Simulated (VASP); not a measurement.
Set up this calculation in VASP 6.6.1, as the native input.

```
Task                    : density of states
Functional              : PBE
Potentials or basis     : VASP PAW PBE potentials, release 64 (Hf_pv, Ta_pv, N)
Cutoff                  : 520 eV
k mesh                  : 6 × 6 × 6
Occupations             : gaussian, width 0.03 eV
Spin                    : no spin polarisation
k mesh for the DOS      : 9 × 9 × 9
Occupations for the DOS : tetrahedron
Further INCAR settings  : ALGO = Normal; EDIFF = 1e-06; NBANDS = 47
```

HfTaN3:

```xyz
10
Lattice="2.6969 1.5571 4.8341 -2.6969 1.5571 4.8341 0.0000 -3.1141 4.8341" Properties=species:S:1:pos:R:3 pbc="T T T"
Hf    0.0000    0.0000   10.3571
Hf    0.0000    0.0000    3.1060
Ta    0.0000    0.0000    7.2302
Ta    0.0000    0.0000   14.4813
N     1.0638    1.4525    6.3693
N    -1.7899    0.1950    6.3693
N     0.7260   -1.6476    6.3693
N     1.6331   -0.1045    8.7864
N    -0.7260    1.4666    8.7864
N    -0.9071   -1.3620    8.7864
```

The cell was built by a generator and needn't be a form met in nature.

One way to write it, as run:

POSCAR

```
HfTaN3                                  
1.0
    2.6969179539      1.5570663064      4.8341015631
   -2.6969179539      1.5570663064      4.8341015631
    0.0000000000     -3.1141326128      4.8341015631
  Hf              Ta              N             
     2     2     6
Direct
     0.7141710797694101    0.7141710797694101    0.7141710797694101
     0.2141710797694101    0.2141710797694101    0.2141710797694101
     0.4985519760402214    0.4985519760402214    0.4985519760402214
     0.9985519760402214    0.9985519760402214    0.9985519760402214
     0.7919055181167144    0.3974416629429006    0.1282390631307525
     0.1282390631307525    0.7919055181167144    0.3974416629429006
     0.3974416629429006    0.1282390631307525    0.7919055181167144
     0.8974416629429005    0.2919055181167144    0.6282390631307526
     0.6282390631307526    0.8974416629429005    0.2919055181167144
     0.2919055181167144    0.6282390631307526    0.8974416629429005
```

INCAR.step1

```
  ALGO = Normal
  EDIFF = 1E-6
  ENCUT = 520
  GGA = PE
  ISIF = 2
  ISMEAR = 0
  KPAR = 4
  LASPH = T
  LCHARG = T
  LMAXMIX = 4
  LREAL = F
  LWAVE = F
  NBANDS = 47
  NELM = 100
  PREC = Accurate
  SIGMA = 0.03
```

KPOINTS.step1

```
k-points
0
Gamma
  6 6 6
```

INCAR.step2

```
  ALGO = Normal
  EDIFF = 1E-6
  ENCUT = 520
  GGA = PE
  ICHARG = 11
  ISIF = 2
  ISMEAR = -5
  KPAR = 4
  LASPH = T
  LCHARG = F
  LMAXMIX = 4
  LORBIT = 11
  LREAL = F
  LWAVE = F
  NBANDS = 47
  NEDOS = 1001
  NELM = 100
  PREC = Accurate
  SIGMA = 0.03
```

KPOINTS.step2

```
k-points
0
Gamma
  9 9 9
```

Potentials or basis: VASP PAW PBE potentials, release 64 (Hf_pv, Ta_pv, N).

Launch:

```bash
$ cat potpaw_PBE.64/Hf_pv/POTCAR potpaw_PBE.64/Ta_pv/POTCAR potpaw_PBE.64/N/POTCAR > POTCAR
$ cp INCAR.step1 INCAR
$ cp KPOINTS.step1 KPOINTS
$ mpirun -np 4 vasp_std > vasp.out
$ cp INCAR.step2 INCAR
$ cp KPOINTS.step2 KPOINTS
$ mpirun -np 4 vasp_std > vasp.out
```

It gave:

* Valence electrons inside the program's atomic spheres: Hf 8.44; Ta 8.84; N 3.78

Run time: 100 s on 4 MPI ranks on Intel(R) Xeon(R) 6975P-C (Granite Rapids), on a shared host, peak memory 0.57 GiB a rank.
